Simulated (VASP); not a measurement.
Calculation: LDA (Ceperley-Alder, Perdew-Zunger), VASP's LDA PAW potentials (set 64) (plane waves; VASP).

VASP input:

### INCAR
```
NELM = 100   # most electronic steps
LASPH = .TRUE.   # aspherical one-centre terms
SIGMA = 0.05   # width (eV)
ISMEAR = 0
ENCUT = 500   # plane-wave cut-off (eV)
PREC = Accurate
IBRION = 2
LCHARG = .FALSE.
PSTRESS = 300   # kbar
SYSTEM = GaSb
NSW = 40   # most ionic steps
ALGO = Normal   # blocked Davidson
EDIFF = 1E-6
LWAVE = .FALSE.
EDIFFG = -0.02
LREAL = .FALSE.
ISIF = 3
LMAXMIX = 4
```

### POSCAR
```
GaSb
1
    0.0000000000     2.7589810357     2.7589810357
    2.7589810357     0.0000000000     2.7589810357
    2.7589810357     2.7589810357    -0.0000000000
Ga Sb
1 1
Direct
  0.0000000000   0.0000000000   0.0000000000
  0.2500000000   0.2500000000   0.2500000000
```

**KPOINTS**
```
K-points
0
G
8 8 8
```

POTCAR, in this order: Ga_d Sb (LDA.64 set). Program: vasp_std.

What VASP printed:

OUTCAR:
```
 ion  position               nearest neighbor table
   1  0.000  0.000  0.000-   2 2.39   2 2.39   2 2.39   2 2.39
   2  0.250  0.250  0.250-   1 2.39   1 2.39   1 2.39   1 2.39
  LATTYP: Found a face centered cubic cell.
 ALAT       =     5.5179620714
 Subroutine PRICEL returns:
 Original cell was already a primitive cell.
 Subroutine GETGRP returns: Found 24 space group operations
The static configuration has the point symmetry T_d .
The dynamic configuration has the point symmetry T_d .
 Subroutine INISYM returns: Found 24 space group operations
 Subroutine IBZKPT returns following result:
 Found     29 irreducible k-points:

 Following reciprocal coordinates:
            Coordinates               Weight
  0.000000  0.000000  0.000000      1.000000
  0.125000  0.000000  0.000000      8.000000
  0.250000  0.000000  0.000000      8.000000
  0.375000  0.000000  0.000000      8.000000
  0.500000  0.000000  0.000000      4.000000
  0.125000  0.125000  0.000000      6.000000
  0.250000  0.125000  0.000000     24.000000
  0.375000  0.125000  0.000000     24.000000
  0.500000  0.125000  0.000000     24.000000
 -0.375000  0.125000  0.000000     24.000000
 -0.250000  0.125000  0.000000     24.000000
 -0.125000  0.125000  0.000000     12.000000
  0.250000  0.250000  0.000000      6.000000
  0.375000  0.250000  0.000000     24.000000
  0.500000  0.250000  0.000000     24.000000
 -0.375000  0.250000  0.000000     24.000000
 -0.250000  0.250000  0.000000     12.000000
  0.375000  0.375000  0.000000      6.000000
  0.500000  0.375000  0.000000     24.000000
 -0.375000  0.375000  0.000000     12.000000
  0.500000  0.500000  0.000000      3.000000
  0.375000  0.250000  0.125000     24.000000
  0.500000  0.250000  0.125000     48.000000
 -0.375000  0.250000  0.125000     24.000000
...
```

### OSZICAR
```
       N       E                     dE             d eps       ncg     rms          rms(c)
DAV:   1     0.815603175477E+02    0.81560E+02   -0.87677E+03   754   0.186E+03
DAV:   2    -0.197712128971E+01   -0.83537E+02   -0.80767E+02   819   0.324E+02
DAV:   3    -0.782914954152E+01   -0.58520E+01   -0.57794E+01   929   0.744E+01
DAV:   4    -0.792490029472E+01   -0.95751E-01   -0.95722E-01   888   0.108E+01
DAV:   5    -0.792736937587E+01   -0.24691E-02   -0.24690E-02   933   0.152E+00    0.491E+00
DAV:   6    -0.776083064582E+01    0.16654E+00   -0.11335E-01  1004   0.654E+00    0.294E+00
DAV:   7    -0.769296520517E+01    0.67865E-01   -0.12885E-01   849   0.315E+00    0.439E-01
DAV:   8    -0.769301771192E+01   -0.52507E-04   -0.76460E-03   847   0.128E+00    0.216E-01
DAV:   9    -0.769298383723E+01    0.33875E-04   -0.66954E-04   887   0.232E-01    0.663E-02
DAV:  10    -0.769296963503E+01    0.14202E-04   -0.29265E-05   928   0.609E-02    0.107E-02
DAV:  11    -0.769297163847E+01   -0.20034E-05   -0.48179E-06   874   0.187E-02    0.443E-03
DAV:  12    -0.769297157471E+01    0.63763E-07   -0.35055E-07   482   0.831E-03
   1 F= 0.17181268E+00 E0= 0.17181551E+00  d E =0.171813E+00
```

### OUTCAR
```
------------------------ aborting loop because EDIFF is reached ----------------------------------------
  FORCE on cell =-STRESS in cart. coord.  units (eV):
  Direction    XX          YY          ZZ          XY          YZ          ZX
  --------------------------------------------------------------------------------------
  Total        7.8424915      7.8424915      7.8424915      0.0000000     -0.0000000      0.0000000
  in kB      299.1496495    299.1496495    299.1496495      0.0000000     -0.0000000      0.0000000
  external PRESSURE =      -0.8503505 kB  Pullay stress =     300.0000000 kB
  volume of cell :       42.00
      direct lattice vectors                 reciprocal lattice vectors
     0.000000000  2.758981036  2.758981036    -0.181226327  0.181226327  0.181226327
     2.758981036  0.000000000  2.758981036     0.181226327 -0.181226327  0.181226327
     2.758981036  2.758981036  0.000000000     0.181226327  0.181226327 -0.181226327
  FREE ENERGIE OF THE ION-ELECTRON SYSTEM (eV)
  ---------------------------------------------------
  free  energy   TOTEN  =        -7.6929715747 eV

  energy  without entropy=       -7.6929659275  energy(sigma->0) =       -7.69296875
  enthalpy is  TOTEN    =         0.1718126843 eV   P V=        7.8647842590

 reached required accuracy - stopping structural energy minimisation
```
(Selected blocks of OUTCAR.)

The compound is GaSb in the zinc blende structure. It was relaxed first under an external pressure of 30 GPa. Real GaSb leaves zinc blende for a denser phase well below this pressure, so the cell here is a hypothetical one, held in zinc blende by its symmetry.
